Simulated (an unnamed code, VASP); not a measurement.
**One calculation of TePdSe, two programs**

```
Pd Se Te
1.0
     3.68401    0.00000    0.00000
    -1.84201    3.19045    0.00000
     0.00000    0.00000   23.62963
Pd Se Te
2 2 2
Direct
  0.00000 0.00000 0.26019
  0.00000 0.00000 0.52440
  0.33333 0.66667 0.32014
  0.33333 0.66667 0.46445
  0.33333 0.66667 0.19044
  0.33333 0.66667 0.59415
```

Alike in both runs: task single point; functional PBE; dispersion D3(BJ); k mesh 9 × 9 × 1; occupations gaussian, width 0.1 eV; no spin polarisation.

|  | VASP | unnamed code |
| --- | --- | --- |
| version | VASP 6.6.1 | unnamed code |
| potentials or method | VASP PAW PBE potentials, release 64 (Pd, Se, Te) | scalar-relativistic, plane waves, PAW |
| plane-wave cutoff (eV) | 520 | 420 |
| valence electrons in the cell | 44 | 100 |

The unnamed code gave:

| Quantity | Value |
| --- | --- |
| gap on the k mesh at the Fermi level (eV) | none |
| rms of the force components (eV/Å) | 0.145 |
| work function, face that differs most (eV) | 4.40 |

**Question.** What did VASP give for the same quantities?

**Answer.** gap on the k mesh at the Fermi level (eV): none; rms of the force components (eV/Å): 0.142; work function, face that differs most (eV): 4.29.

A gap of «none» marks a metal or a gap that the smearing closes. With one functional, cell and mesh, what is left measures potentials, basis and numerics. The two sets of potentials don't hold the same shells in valence.

Spin-orbit coupling is left out, which matters for the levels of Te.

How long it took:

|  | VASP | unnamed code |
| --- | --- | --- |
| wall time | not given | 25 s |
| run on | 1 core | 1 thread |
| processor | Intel Xeon Platinum 8259CL (Skylake/Cascade Lake) | Intel Xeon Platinum 8259CL (Skylake/Cascade Lake) |
| launch command | `mpirun -np 1 vasp_std > vasp.out` | `dft run input.yaml --threads 1 --pin off --max-ram 3072MiB --backend cpu --events-out ev --progress --plain --runs-dir out` |

Each run was timed once on a host shared with other jobs, which can slow it. A time includes anything else that the run computed. The unnamed code was a development build.
